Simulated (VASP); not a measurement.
Computed with PBEsol GGA, VASP's PBE PAW potentials (set 64) (plane waves; VASP 6.6.1).

A VASP calculation is set up with these files.

File POSCAR:
```
SnS
1.0
  0.0000000000   2.6143995905   2.6143995905
  2.6143995905   0.0000000000   2.6143995905
  2.6143995905   2.6143995905   0.0000000000
Sn S
1 1
Cartesian
  0.0000000000   0.0000000000   0.0000000000
  2.6143995905   2.6143995905   2.6143995905
```

**INCAR**
```
SYSTEM = SnS
PREC = Accurate; ENCUT = 500; LREAL = F
LASPH = T
EDIFF = 1E-6; NELM = 100; ALGO = Normal
LMAXMIX = 4
ISMEAR = 0; SIGMA = 0.05
GGA = PS
IBRION = 2; NSW = 40; ISIF = 3
EDIFFG = -0.02; PSTRESS = 450
LWAVE = F; LCHARG = F
```

KPOINTS:
```
K-points
0
G
 9 9 9
0 0 0
```

POTCAR, in this order: Sn_d S (PBE.64 set). Program: vasp_std.

What VASP printed:

OUTCAR:
```
 ion  position               nearest neighbor table
   1  0.000  0.000  0.000-   2 2.61   2 2.61   2 2.61   2 2.61   2 2.61   2 2.61
   2  0.500  0.500  0.500-   1 2.61   1 2.61   1 2.61   1 2.61   1 2.61   1 2.61
  LATTYP: Found a face centered cubic cell.
 ALAT       =     5.2287991810
 Subroutine PRICEL returns:
 Original cell was already a primitive cell.
 Subroutine GETGRP returns: Found 48 space group operations
The static configuration has the point symmetry O_h .
The dynamic configuration has the point symmetry O_h .
 Subroutine INISYM returns: Found 48 space group operations
 Subroutine IBZKPT returns following result:
 Found     35 irreducible k-points:

 Following reciprocal coordinates:
            Coordinates               Weight
  0.000000  0.000000  0.000000      1.000000
  0.111111  0.000000  0.000000      8.000000
  0.222222  0.000000  0.000000      8.000000
  0.333333  0.000000  0.000000      8.000000
  0.444444  0.000000  0.000000      8.000000
  0.111111  0.111111  0.000000      6.000000
  0.222222  0.111111  0.000000     24.000000
  0.333333  0.111111  0.000000     24.000000
  0.444444  0.111111  0.000000     24.000000
...
```

OSZICAR:
```
       N       E                     dE             d eps       ncg     rms          rms(c)
DAV:   1     0.134564042449E+03    0.13456E+03   -0.10331E+04  1004   0.200E+03
DAV:   2     0.222275284492E+01   -0.13234E+03   -0.12949E+03  1052   0.416E+02
DAV:   3    -0.855594338015E+01   -0.10779E+02   -0.10496E+02  1262   0.101E+02
DAV:   4    -0.880474216801E+01   -0.24880E+00   -0.24867E+00  1118   0.165E+01
DAV:   5    -0.881165532413E+01   -0.69132E-02   -0.69130E-02  1360   0.277E+00    0.128E+01
DAV:   6    -0.866058974377E+01    0.15107E+00   -0.30628E-01  1436   0.557E+00    0.784E+00
DAV:   7    -0.864809376061E+01    0.12496E-01   -0.96110E-02  1306   0.227E+00    0.122E+00
DAV:   8    -0.864538259592E+01    0.27112E-02   -0.16124E-02  1404   0.135E+00    0.293E-01
DAV:   9    -0.864541189025E+01   -0.29294E-04   -0.79983E-04  1112   0.286E-01    0.152E-01
DAV:  10    -0.864541227980E+01   -0.38955E-06   -0.32947E-05  1294   0.508E-02    0.223E-02
DAV:  11    -0.864541375623E+01   -0.14764E-05   -0.63086E-06  1238   0.280E-02    0.859E-03
DAV:  12    -0.864541380886E+01   -0.52633E-07   -0.56549E-07   604   0.615E-03
   1 F= 0.13926009E+01 E0= 0.13926009E+01  d E =0.139260E+01
       N       E                     dE             d eps       ncg     rms          rms(c)
DAV:   1    -0.173197377558E+02   -0.86743E+01   -0.18978E+02  1244   0.220E+02    0.252E+01
DAV:   2    -0.755875893229E+01    0.97610E+01   -0.19363E+01  1220   0.169E+02    0.799E+00
DAV:   3    -0.585572978528E+01    0.17030E+01   -0.36878E+00  1312   0.495E+01    0.245E+00
DAV:   4    -0.577848771916E+01    0.77242E-01   -0.35283E-01  1498   0.720E+00    0.117E+00
DAV:   5    -0.576845871060E+01    0.10029E-01   -0.18002E-02  1310   0.139E+00    0.467E-01
DAV:   6    -0.576498164127E+01    0.34771E-02   -0.41009E-03  1486   0.109E+00    0.113E-01
DAV:   7    -0.576501467191E+01   -0.33031E-04   -0.59897E-04  1208   0.330E-01    0.355E-02
DAV:   8    -0.576500564532E+01    0.90266E-05   -0.21881E-05  1270   0.123E-01    0.235E-02
DAV:   9    -0.576500435522E+01    0.12901E-05   -0.94364E-06  1386   0.648E-02    0.777E-03
DAV:  10    -0.576500449019E+01   -0.13497E-06   -0.10175E-06   568   0.226E-02
   2 F= 0.20280431E+01 E0= 0.20294430E+01  d E =0.635442E+00
       N       E                     dE             d eps       ncg     rms          rms(c)
DAV:   1    -0.133431859830E+02   -0.75782E+01   -0.13832E+02  1244   0.319E+02    0.157E+01
DAV:   2    -0.924386761440E+01    0.40993E+01   -0.83284E+00  1202   0.528E+01    0.579E+00
DAV:   3    -0.814786840858E+01    0.10960E+01   -0.30879E+00  1226   0.321E+01    0.903E-01
DAV:   4    -0.812514106869E+01    0.22727E-01   -0.17443E-01  1004   0.425E+00    0.625E-01
DAV:   5    -0.810918242458E+01    0.15959E-01   -0.98166E-03  1500   0.119E+00    0.236E-01
DAV:   6    -0.810813533105E+01    0.10471E-02   -0.11898E-03  1232   0.503E-01    0.110E-01
DAV:   7    -0.810797023857E+01    0.16509E-03   -0.13670E-04  1318   0.185E-01    0.128E-02
DAV:   8    -0.810796417980E+01    0.60588E-05   -0.10196E-05  1052   0.296E-02    0.834E-03
DAV:   9    -0.810796309373E+01    0.10861E-05   -0.53019E-06  1142   0.319E-02    0.248E-03
DAV:  10    -0.810796289776E+01    0.19597E-06   -0.19925E-07   502   0.852E-03
   3 F= 0.12649700E+01 E0= 0.12649715E+01  d E =-.127631E+00
       N       E                     dE             d eps       ncg     rms          rms(c)
DAV:   1    -0.805531397131E+01    0.52649E-01   -0.15068E-01  1262   0.798E+00    0.587E-01
DAV:   2    -0.804974651453E+01    0.55675E-02   -0.95698E-03  1220   0.223E+00    0.216E-01
DAV:   3    -0.804841747997E+01    0.13290E-02   -0.37403E-03  1208   0.128E+00    0.456E-02
DAV:   4    -0.804839619935E+01    0.21281E-04   -0.19294E-04   998   0.154E-01    0.315E-02
DAV:   5    -0.804838084488E+01    0.15354E-04   -0.18478E-05  1424   0.494E-02    0.747E-03
DAV:   6    -0.804838083128E+01    0.13607E-07   -0.88519E-07   610   0.109E-02
   4 F= 0.12638282E+01 E0= 0.12638326E+01  d E =-.128773E+00
```

File OUTCAR:
```
------------------------ aborting loop because EDIFF is reached ----------------------------------------
  FORCE on cell =-STRESS in cart. coord.  units (eV):
  Direction    XX          YY          ZZ          XY          YZ          ZX
  --------------------------------------------------------------------------------------
  Total        9.2930595      9.2930595      9.2930595      0.0000000     -0.0000000      0.0000000
  in kB      449.0746213    449.0746213    449.0746213      0.0000000     -0.0000000      0.0000000
  external PRESSURE =      -0.9253787 kB  Pullay stress =     450.0000000 kB
  volume of cell :       33.16
      direct lattice vectors                 reciprocal lattice vectors
     0.000000000  2.549804777  2.549804777    -0.196093444  0.196093444  0.196093444
     2.549804777  0.000000000  2.549804777     0.196093444 -0.196093444  0.196093444
     2.549804777  2.549804777 -0.000000000     0.196093444  0.196093444 -0.196093444
  FREE ENERGIE OF THE ION-ELECTRON SYSTEM (eV)
  ---------------------------------------------------
  free  energy   TOTEN  =        -8.0483808313 eV

  energy  without entropy=       -8.0483722220  energy(sigma->0) =       -8.04837653
  enthalpy is  TOTEN    =         1.2638282480 eV   P V=        9.3122090793

 reached required accuracy - stopping structural energy minimisation
```
(Selected blocks of OUTCAR.)

### CONTCAR
```
SnS
   1.00000000000000
     0.0000000000000000    2.5498047768870573    2.5498047768870573
     2.5498047768870573    0.0000000000000000    2.5498047768870573
     2.5498047768870573    2.5498047768870573   -0.0000000000000000
  Sn              S
     1     1
Direct
     0.0000000000000000    0.0000000000000000    0.0000000000000000
     0.5000000000000000    0.5000000000000000    0.5000000000000000
```

Energy and stress use the plane-wave basis of the starting cell.

The structure was generated: SnS was put into the rock salt type (Fm-3m), which need not be its known phase. This run relaxes it under an external pressure of 45 GPa. Symmetry was kept, so distortions that lower it aren't found.
